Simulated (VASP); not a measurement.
Output of a VASP run:

**OSZICAR**
```
       N       E                     dE             d eps       ncg     rms          rms(c)
DAV:   1     0.139056529449E+04    0.13906E+04   -0.48418E+04  1504   0.168E+03
DAV:   2     0.201924338530E+03   -0.11886E+04   -0.11555E+04  1632   0.472E+02
DAV:   3    -0.336438811287E+02   -0.23557E+03   -0.22403E+03  1784   0.165E+02
DAV:   4    -0.557647030571E+02   -0.22121E+02   -0.21803E+02  1816   0.511E+01
DAV:   5    -0.567656363262E+02   -0.10009E+01   -0.99657E+00  1920   0.109E+01    0.111E+01
DAV:   6    -0.559814871843E+02    0.78415E+00   -0.15503E+00  2176   0.123E+01    0.678E+00
DAV:   7    -0.559049796004E+02    0.76508E-01   -0.14243E+00  1704   0.413E+00    0.103E+00
DAV:   8    -0.559167305510E+02   -0.11751E-01   -0.23248E-01  1760   0.342E+00    0.624E-01
DAV:   9    -0.559256759893E+02   -0.89454E-02   -0.38583E-02  1656   0.113E+00    0.231E-01
DAV:  10    -0.559265078326E+02   -0.83184E-03   -0.69755E-03  2088   0.381E-01    0.132E-01
DAV:  11    -0.559271640625E+02   -0.65623E-03   -0.11881E-03  1832   0.119E-01    0.443E-02
DAV:  12    -0.559275193922E+02   -0.35533E-03   -0.46977E-04  1632   0.107E-01    0.249E-02
DAV:  13    -0.559275743311E+02   -0.54939E-04   -0.13758E-04  1776   0.428E-02    0.144E-02
DAV:  14    -0.559275759143E+02   -0.15832E-05   -0.29438E-05  1648   0.234E-02    0.413E-03
DAV:  15    -0.559275761388E+02   -0.22456E-06   -0.45174E-06  1432   0.676E-03
   1 F= -.55927576E+02 E0= -.55927576E+02  d E =-.864774E-29
```

File OUTCAR:
```
------------------------ aborting loop because EDIFF is reached ----------------------------------------
  FORCE on cell =-STRESS in cart. coord.  units (eV):
  Direction    XX          YY          ZZ          XY          YZ          ZX
  --------------------------------------------------------------------------------------
  Total        8.9917790      9.2748907      8.9652873     -0.2451841      0.0000000      0.0000000
  in kB       35.3641749     36.4776374     35.2599841     -0.9642956      0.0000000      0.0000000
  external PRESSURE =      35.7005988 kB  Pullay stress =       0.0000000 kB
  volume of cell :      407.37
      direct lattice vectors                 reciprocal lattice vectors
     7.545140000  0.000000000  0.000000000     0.132535645  0.076519501  0.000000000
    -1.886285000  3.267141000  0.000000000     0.000000000  0.306078005  0.000000000
     0.000000000  0.000000000 16.525610000     0.000000000  0.000000000  0.060512138
  FREE ENERGIE OF THE ION-ELECTRON SYSTEM (eV)
  ---------------------------------------------------
  free  energy   TOTEN  =       -55.9275761388 eV

  energy  without entropy=      -55.9275761388  energy(sigma->0) =      -55.92757614
```
(Selected blocks of OUTCAR.)

### POSCAR
```
GaSe
1
    7.5451400000     0.0000000000     0.0000000000
   -1.8862850000     3.2671410000     0.0000000000
    0.0000000000     0.0000000000    16.5256100000
Ga Se
8 8
Direct
  0.1666660000   0.6666670000   0.1761400000
  0.6666660000   0.6666670000   0.1761400000
  0.3333340000   0.3333330000   0.8238600000
  0.8333340000   0.3333330000   0.8238600000
  0.3333340000   0.3333330000   0.6761400000
  0.8333340000   0.3333330000   0.6761400000
  0.1666660000   0.6666670000   0.3238600000
  0.6666660000   0.6666670000   0.3238600000
  0.1666660000   0.6666670000   0.6061300000
  0.6666660000   0.6666670000   0.6061300000
  0.3333340000   0.3333330000   0.3938700000
  0.8333340000   0.3333330000   0.3938700000
  0.3333340000   0.3333330000   0.1061300000
  0.8333340000   0.3333330000   0.1061300000
  0.1666660000   0.6666670000   0.8938700000
  0.6666660000   0.6666670000   0.8938700000
```

Question: Write an INCAR and KPOINTS that could have produced this output.

Answer: One answer among several that fit: the input of the run itself, revPBE GGA, plane waves, VASP's PBE PAW potentials (set 64).

INCAR:
```
# general
SYSTEM =GaSe
PREC   =Accurate
ENCUT  =300   # plane-wave cut-off (eV)
LREAL  =Auto   # projection in real space or not
LASPH  =.TRUE.

# electronic loop
EDIFF  =1E-6   # SCF stop (eV)
NELM   =100   # most electronic steps
ALGO   =Normal   # blocked Davidson
LMAXMIX=4

# smearing
ISMEAR =0   # Gaussian
SIGMA  =0.01   # width (eV)

# functional
GGA    =RE   # revPBE

# ions
ISIF   =2   # forces and stress, cell fixed

# output
LWAVE  =.FALSE.
LCHARG =.FALSE.
```

### KPOINTS
```
Automatic mesh
0
Gamma
3 5 1
0 0 0
```

POTCAR, in this order: Ga_d Se (PBE.64 set). Program: vasp_std.

At this cut-off the stress carries a Pulay error, which pulls relaxed volumes low.

The structure comes from a computed database's GaSe entry, a phase known from measurement. The cell was not relaxed at this level. The run is one of a series of settings (LREAL = Auto, KPOINTS 3×5×1 Γ-centred mesh against the base run), some of them coarse on purpose.
